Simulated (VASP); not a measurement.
```xyz
5
Lattice="4.7739 0.0000 0.0000 0.0000 4.7739 0.0000 0.0000 0.0000 4.7739" Properties=species:S:1:pos:R:3 pbc="T T T"
Ca     2.3869     2.3869     0.0000
Ca     0.0000     2.3869     2.3869
Ca     2.3869     0.0000     2.3869
As     0.0000     0.0000     0.0000
N      2.3869     2.3869     2.3869
```

Computed with PBE GGA, VASP's PBE PAW potentials (set 64) (plane waves; VASP). Settings: 500 eV cut-off, Gaussian smearing of 0.050 eV, potentials Ca_sv As N.

Task: What does the run give for the band gap (along the path) with the smallest direct gap where there is one?

Result: 
```yaml
band gap (along the path): 0.72 eV
smallest direct gap (along the path): 0.72 eV
```

Only differences to runs with the same potentials and settings are physical.

The structure comes from a computed database's Ca3AsN entry (Pm-3m); how it stands against other phases isn't given here. It was relaxed first.
